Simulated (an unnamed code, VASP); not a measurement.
# HfS2 (1T-HfS2 monolayer) in two plane-wave programs

Wanted: the spread between two codes on one cell, functional and k mesh. Of the first pair: The structure shown is the start of the unnamed-code relaxation below; VASP solves that cell, so the two are compared at the walk's first step.

Method: plane waves, with VASP 6.6.1 beside it; RPBE with D3(BJ), in the unnamed code.

**1. The starting structure**

The cell holds 3 atoms: 2 S and 1 Hf. Its edges and angles: a = 3.640 Å, b = 3.640 Å, c = 30.224 Å, α = 90.0°, β = 90.0°, γ = 120.0°. Vacuum lies along c. The height across the vacuum is the one that the program set for its solve, not the one typed.

**2. The unnamed code: relaxation, RPBE with D3(BJ)**

The unnamed code runs on its default PAW (the set named soft_2) files.

The two programs are compared at the cell with which this relaxation starts, whose forces are those of its first step.

The input, input.yaml:

```yaml
crystal:
  lattice:
    - [3.64, 0.0, 0.0]
    - [-1.82, 3.1523324698, 0.0]
    - [0.0, 0.0, 21.2121591907]
  atoms:
    - { symbol: S, position: [0.6666666667, 0.3333333333, 0.4242849546] }
    - { symbol: Hf, position: [0.0, 0.0, 0.5] }
    - { symbol: S, position: [0.3333333333, 0.6666666667, 0.5757150454] }
  periodic: [true, true, false]
kpoints:
  mp_grid: { grid: [12, 12, 1] }
hamiltonian:
  xc: rpbe
  dispersion: d3bj
scf:
  occupations: { method: fermi_dirac, width: 0.05 }
  convergence: { dr2_threshold: 1.0e-09 }
relax:
  f_tol: 0.004
  max_steps: 90
  cell: {}
output:
  write_potential: true
  write_density: true
  volumetric_format: npy
```

Run with:

```
> dft run input.yaml --threads 2 --pin off --max-ram 3072MiB --backend cpu --events-out ev --progress --plain --runs-dir out
```

Numbers of over 12 decimals in the logs are rounded to 6 here.

Log:

```text
Warning: crystal.periodic: the lattice vector that does not repeat stood 0.000° off the slab's normal, 21.212 Å along it as the deck builds it. The run solves the slab on a vector along the normal, 30.224 Å long, with every atom where it was (on the deck's vector they left 18.00 Å outside them, and the widest stretch free of ions among them is 1.61 Å). A fractional position that the run reports is one of the run's ce [...]
Warning: relax.cell: scf.convergence.dr2_threshold = 1e-9 eV is looser than the 1.71859545553e-10 eV advised for a relaxation that steers and ends on the stress (1e-10 eV for each atom of the cell: 3, times the square of relax.cell.stress_2d_tol = 0.05 N/m over 13.2 Å (the atoms' height at the walk's start and 5 Å past either face), 3.784e-2 GPa, over a crystal's default 0.05). What an SCF threshold leaves in a stress goes as its square root, and in the free energy as the threshold itself, and one threshold admits the most on a small cell: [figures from the program's tests cut] Set scf.convergence.dr2_threshold to 1.71859545553e-10 eV or tighter. [rest of the remark cut]
crystal.periodic: the lattice vector that does not repeat stood 0.000° off the slab's normal, 21.212 Å along it as the deck builds it. The run solves the slab on a vector along the normal, 30.224 Å long, with every atom where it was (on the deck's vector they left 18.00 Å outside them, and the widest stretch free of ions among them is 1.61 Å). A fractional position that the run reports is one of the run's cell, which [...]
Engine: dft, aarch64-unknown-linux-gnu
Pseudopotentials: kind: paw
Pseudopotential: S, paw, valence charge 6, recommended cutoff 420 eV (normal), S.paw
Pseudopotential: Hf, paw, valence charge 26, recommended cutoff 420 eV (normal), Hf.paw
Functional definition: RPBE
  parameter kappa = 0.804
  parameter beta = 0.066725
  exchange = rpbe_x(kappa = kappa, mu = beta*pi^2/3)
  correlation = pbe_c(beta = beta)
Crystal: 3 atoms, lattice volume = 346.809 Å³
Basis set: ecut = 420 eV, 6653 PW (Γ), exchange–correlation on 50×50×432 points (8 copies of the dense FFT grid, shifted against one another)
Bands: 23, of which v1, the nominal top of the filled ones, is band 19 counted from 1 (18 counted from 0)
Symmetry: 12 space group operations
Space group: P-3m1 (ITA 164), of the structure as read, at distance tolerance 7.0e-5 Å
k-points: 19 of 144
Non-local potential: S, projectors of the file, l = 0: 2, l = 1: 2, l = 2: 2
[...]
SCF 4 converged in 8 iterations: F = -17554.210366 eV  dr2 = 5.29e-10
relax step   4: F+E_penalty+E_count = -17554.21036593 eV  Δ(F+E_penalty+E_count) = -9.277e-3 eV  max|allowed force component| = 4.439e-2 eV/Å  Δτ_max = 0.0316 Å  P = +0.095 N/m  Ω = 311.563 Å³  energy of the carried Pulay correction = +1.069e-3 eV  fix = [c, alpha, beta]  reactions: c +0.000 N/m  (8 SCF iters, accepted)
[...]
relax step   5: F+E_penalty+E_count = -17554.21069455 eV  Δ(F+E_penalty+E_count) = -3.286e-4 eV  max|allowed force component| = 5.310e-3 eV/Å  Δτ_max = 0.0062 Å  P = +0.009 N/m  Ω = 312.711 Å³  energy of the carried Pulay correction = +1.032e-3 eV  fix = [c, alpha, beta]  reactions: c +0.000 N/m  (7 SCF iters, accepted)
[...]
relax step   6: F+E_penalty+E_count = -17554.21069746 eV  Δ(F+E_penalty+E_count) = -2.906e-6 eV  max|allowed force component| = 1.189e-4 eV/Å  Δτ_max = 0.0004 Å  P = +0.002 N/m  Ω = 312.683 Å³  energy of the carried Pulay correction = +1.033e-3 eV  fix = [c, alpha, beta]  reactions: c +0.000 N/m  (4 SCF iters, accepted)
[...]
relax step   7: F+E_penalty+E_count = -17554.20963775 eV  Δ(F+E_penalty+E_count) = +1.060e-3 eV  max|allowed force component| = 5.421e-4 eV/Å  Δτ_max = 0.0000 Å  P = +0.001 N/m  Ω = 312.683 Å³  fix = [c, alpha, beta]  reactions: c +0.000 N/m  stress off target by 1.05e-3 N/m on what of the cell is left free  SCF on the basis re-selected at this cell (its energy is not comparable with the rows above)  (6 SCF iters)
basis re-selected at this cell: Δ(F+E_penalty+E_count) = +1.060e-3 eV, ΔP = -0.001 N/m vs the last step (what re-selecting the basis moved, of the pressure what is left beyond the Pulay correction that the steps carried, after the strain that the cell walked since its last selection, with what the two solves' SCF thresholds leave and, on support functions, any second-order correction that the steps lacked; it is no measure of the basis error at this ecutwfc). The dense FFT grid was sized anew with the basis: this SCF ran on 24×24×216 points, the steps before it on 25×25×216, so part of this shift can come from that change (see relax.cell in the input reference). [rest of the remark cut]
SCF converged after 6 iterations
Free energy (F): -17554.209638 eV
Harris-Foulkes:  -17554.209638 eV  (|F-HF|=4.00e-10)
Internal energy: -17554.209609 eV  (E = F + TS)
E sigma→0 (E₀):  -17554.209624 eV
Entropy (-TS):   -0.000028 eV (-0.009 meV/atom)
Fermi energy:    -5.534833 eV
--- Per-component energies (eV) ---
  E_band       = -776.798963
  E_kinetic    = 640.131048
  E_local      = -87467.243945  (includes V_loc(G=0)·N_el)
  E_nonlocal   = -1188.608235
  E_hartree    = 43133.817688
  E_xc         = -497.059158
  E_vxc        = -443.281404  (∫ρ·V_xc dr)
  E_paw        = -8147.064443  (= ΣΔE_a)
  E_vpaw       = 1414.568006  (= ΣTr[D̂ρ^β])
  E_aug_tail   = 0.000002  (compensation charges beyond the density's cutoff)
  E_ewald      = 35976.971295
  E_disp       = -4.894747  (pairwise vdW)
  E_core_change = -0.259113  (= ΣΔE_core)
  E_smearing   = -0.000028  (= −TS)
  E_closure    = 0.000000  (closes the sum)
  Σ components = -17554.209638   (vs F -17554.209638, Δ=0.00e0)
--- Forces (eV/Å), atoms counted from 1 ---
  atom   1  S      0.00000000    -0.00000000    -0.00054208
  atom   2  Hf     0.00000000     0.00000000     0.00000000
  atom   3  S      0.00000000     0.00000000     0.00054208
  max |Σ_I F_I| component: 1.39e-17 eV/Å
--- 2D stress c σ (N/m, compression-positive) ---
        0.001054       0.000000       0.000000
        0.000000       0.001054      -0.000000
        0.000000      -0.000000       0.000000
  P = ½ c Tr σ = 0.0011 N/m
--- Band table (eV; the first three rows and the last of 19) ---
  k-point 0: bands = [... 15 lower, -8.6055, -7.3238, -5.8721, -5.8721, -3.8628, -3.8628, -3.4967, -0.6735]
  k-point 1: bands = [... 15 lower, -8.5606, -7.0804, -6.4717, -6.1154, -3.8787, -3.5659, -3.3094, -0.6931]
  k-point 2: bands = [... 15 lower, -8.4608, -7.6342, -6.8089, -6.5493, -4.1593, -2.9818, -2.8738, -1.0089]
  k-point 18: bands = [... 15 lower, -9.8438, -8.2488, -8.2488, -8.1099, -2.7809, -2.3653, -2.3653, 0.2533]
  the weakly bound empty levels are not read free of the cell's end (no_gap_told)
--- Relaxed structure (6 steps of the walk, 6 accepted, 1 SCFs on fresh bases) ---
  F+E_penalty+E_count = -17554.20963775 eV   max|allowed force component| = 5.421e-4 eV/Å   (the final SCF, on the basis selected at the relaxed cell)
  cell:  # Å, volume = 312.6828 Å³
    - [3.456276, 0.0, 0]
    - [-1.728138, 2.993223, 0]
    - [0, 0, 30.224318]
  atoms:
    - { symbol: S, position: [0.666667, 0.333333, 0.301517] }
    - { symbol: Hf, position: [0, 0, 0.350912] }
    - { symbol: S, position: [0.333333, 0.666667, 0.400307] }
```

It took 81 s on 2 threads of Arm Neoverse N1, shared host.

Reading the cycles: dr2 is the Hartree energy of the density residual (eV), the measure of convergence; HF is the Harris–Foulkes estimate of the energy, which meets the free energy F at convergence.

**3. VASP: single point, RPBE with D3(BJ), start cell, pair 1**

The same cell, functional, mesh and smearing now go to VASP, with its own data sets.

Lines of VASP's logs that name or quote its potential files are left out.

The input, INCAR:

```
SYSTEM = HfS2
PREC = Accurate
ENCUT = 400
EDIFF = 1E-06
NELM = 120
ISMEAR = -1
SIGMA = 0.05
LREAL = .FALSE.
ALGO = Normal
GGA = RP
IVDW = 12
NBANDS = 17
LASPH = .TRUE.
LORBIT = 11
LWAVE = .FALSE.
LCHARG = .FALSE.
ISIF = 2
LDIPOL = .TRUE.
IDIPOL = 3
DIPOL = 0.5 0.5 0.351
LVHAR = .TRUE.
GGA_COMPAT = .FALSE.
EFERMI = MIDGAP
NELMDL = -8
```

The input, POSCAR:

```
HfS2
1.0
    3.6400000000      0.0000000000      0.0000000000
   -1.8200000000      3.1523320000      0.0000000000
    0.0000000000      0.0000000000     30.2243180000
S Hf
2 1
Direct
    0.6666666138      0.3333332276      0.2977734684
    0.3333333862      0.6666667724      0.4040507713
    0.0000000000      0.0000000000      0.3509121364
```

The input, KPOINTS:

```
Automatic mesh
0
Gamma
12 12 1
0 0 0
```

PAW data sets: S and Hf_pv (PBE family, release 64).

Run with:

```
> mpirun -np 1 vasp_std
```

Log:

```text
[banner, memory and clock lines left out]
running    1 mpi-ranks, on    1 nodes
 distrk:  each k-point on    1 cores,    1 groups
 distr:  one band on    1 cores,    1 groups

 POSCAR found type information on POSCAR S Hf
 POSCAR found :  2 types and       3 ions
|                                                                             |
|               ----> ADVICE to this user running VASP <----                  |
|                                                                             |
|     You enforced a specific xc type in the INCAR file but a different       |
|     [... a line on the potential file left out ...]
|     I HOPE YOU KNOW WHAT YOU ARE DOING!                                     |
|                                                                             |

 LDA part: xc-table for (Slater+PW92), standard interpolation
 POSCAR, INCAR and KPOINTS ok, starting setup
 FFT: planning ... GRIDC
 FFT: planning ... GRID_SOFT
 FFT: planning ... GRID
 WAVECAR not read
 entering main loop
       N       E                     dE             d eps       ncg     rms          rms(c)
DAV:   1     0.101229814630E+03    0.10123E+03   -0.81710E+03   798   0.738E+02
DAV:   2    -0.957143787840E+01   -0.11080E+03   -0.10699E+03   883   0.156E+02
DAV:   3    -0.235608729592E+02   -0.13989E+02   -0.13941E+02   849   0.550E+01
DAV:   4    -0.237975916933E+02   -0.23672E+00   -0.23601E+00   971   0.895E+00
DAV:   5    -0.238031668349E+02   -0.55751E-02   -0.55699E-02   915   0.132E+00
DAV:   6    -0.238034036583E+02   -0.23682E-03   -0.23666E-03   970   0.270E-01
DAV:   7    -0.238034156312E+02   -0.11973E-04   -0.11971E-04   932   0.570E-02
DAV:   8    -0.238034161760E+02   -0.54480E-06   -0.54481E-06   892   0.113E-02    0.406E+01
DAV:   9    -0.218438098406E+02    0.19596E+01   -0.60553E+00   758   0.113E+01    0.332E+01
DAV:  10    -0.218966969578E+02   -0.52887E-01   -0.24983E+00   863   0.935E+00    0.106E+01
DAV:  11    -0.217611112863E+02    0.13559E+00   -0.46078E-01   773   0.417E+00    0.250E+00
DAV:  12    -0.217565971881E+02    0.45141E-02   -0.68461E-02   896   0.144E+00    0.330E-01
DAV:  13    -0.217563647834E+02    0.23240E-03   -0.39337E-03   904   0.371E-01    0.265E-01
DAV:  14    -0.217560654039E+02    0.29938E-03   -0.32064E-04   979   0.107E-01    0.365E-01
[...]
DAV:  19    -0.217563717098E+02   -0.11157E-03   -0.17450E-05   878   0.126E-02    0.125E-02
DAV:  20    -0.217564135121E+02   -0.41802E-04   -0.91655E-07   794   0.428E-03    0.167E-03
DAV:  21    -0.217564368831E+02   -0.23371E-04   -0.63180E-07   697   0.331E-03    0.269E-03
DAV:  22    -0.217564561486E+02   -0.19265E-04   -0.10092E-06   651   0.291E-03    0.908E-04
DAV:  23    -0.217564590001E+02   -0.28515E-05   -0.57189E-08   706   0.769E-04    0.655E-04
DAV:  24    -0.217564633894E+02   -0.43894E-05   -0.13842E-07   654   0.957E-04    0.287E-04
DAV:  25    -0.217564649751E+02   -0.15857E-05   -0.30653E-08   734   0.490E-04    0.361E-04
DAV:  26    -0.217564655774E+02   -0.60228E-06   -0.89863E-09   650   0.238E-04
   1 F= -.25893199E+02 E0= -.25893197E+02  d E =-.593875E-05
```

Hardware: 1 MPI rank of Intel Xeon Platinum 8488C (Sapphire Rapids), shared host.

[end of part 1 of 2]

[Lines on the potential files, build, host, timing and source positions are cut from VASP's logs without a mark.]

[Logs are printed without paths, hosts, clocks, repeated set-up lines and the standing remarks that a program may print on its own settings, such as how far it seeks lower states.]

[Hosts, paths, dates, database ids (printed as entryN), source tags and the programs' standing remarks are cut or masked in the printed files.]

[VASP runs that did not converge can be left out without a line of their own.]
